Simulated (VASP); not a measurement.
A VASP calculation is set up with these files.

File KPOINTS:
```
Automatic mesh
0
Gamma
6 6 6
0 0 0
```

**POSCAR**
```
HgS
1
    0.0000000000     2.9250000000     2.9250000000
    2.9250000000     0.0000000000     2.9250000000
    2.9250000000     2.9250000000     0.0000000000
Hg S
1 1
Direct
  0.0000000000   0.0000000000   0.0000000000
  0.2500000000   0.2500000000   0.2500000000
```

### INCAR
```
SYSTEM = HgS
PREC = Accurate
ENCUT = 400
EDIFF = 1E-6
NELM = 100
ALGO = Normal
LREAL = .FALSE.
LASPH = .TRUE.
ISMEAR = 0
SIGMA = 0.05
GGA = PE
LMAXMIX = 6
LWAVE = .FALSE.
LCHARG = .FALSE.
ISIF = 2
ISPIN = 2
MAGMOM = 1.0 1.0 1.0
```

POTCAR, in this order: Hg S (PBE.64 set). Program: vasp_std.

### Question
One choice in this input is risky. Which, and does it do harm here?

### Answer
The risk: MAGMOM holds more values than there are atoms. Here it does no harm: the run (PBE GGA, plane waves, VASP's PBE PAW potentials (set 64)) converges to the same energy and pressure as with the safe setting.
OSZICAR:
```
       N       E                     dE             d eps       ncg     rms          rms(c)
DAV:   1     0.974796133832E+02    0.97480E+02   -0.78312E+03   920   0.957E+02
DAV:   2    -0.781788134537E+00   -0.98261E+02   -0.93270E+02  1034   0.248E+02
DAV:   3    -0.456422145262E+01   -0.37824E+01   -0.37700E+01  1094   0.503E+01
DAV:   4    -0.459010480782E+01   -0.25883E-01   -0.25881E-01  1106   0.431E+00
DAV:   5    -0.459047926893E+01   -0.37446E-03   -0.37446E-03  1124   0.501E-01    0.121E+01
DAV:   6    -0.448923344330E+01    0.10125E+00   -0.86916E-01  1256   0.140E+01    0.844E+00
DAV:   7    -0.449649232615E+01   -0.72589E-02   -0.20711E-01   920   0.355E+00    0.455E+00
DAV:   8    -0.450382030500E+01   -0.73280E-02   -0.32192E-02   914   0.181E+00    0.129E+00
DAV:   9    -0.449562871174E+01    0.81916E-02   -0.41286E-03   926   0.563E-01    0.366E-01
DAV:  10    -0.449497210561E+01    0.65661E-03   -0.48343E-04  1034   0.254E-01    0.127E-01
DAV:  11    -0.449502222520E+01   -0.50120E-04   -0.56204E-05  1034   0.800E-02    0.757E-02
DAV:  12    -0.449505275891E+01   -0.30534E-04   -0.13886E-05   968   0.320E-02    0.384E-02
DAV:  13    -0.449507184421E+01   -0.19085E-04   -0.19107E-05   938   0.371E-02    0.111E-02
DAV:  14    -0.449507329590E+01   -0.14517E-05   -0.14295E-06   868   0.115E-02    0.315E-03
DAV:  15    -0.449507351508E+01   -0.21919E-06   -0.19856E-07   598   0.350E-03
   1 F= -.44950735E+01 E0= -.44948950E+01  d E =-.357089E-03  mag=    -0.0000
```

The compound is HgS in the zinc blende structure, metacinnabar; cinnabar is the stable form. The cell was not relaxed at this level.
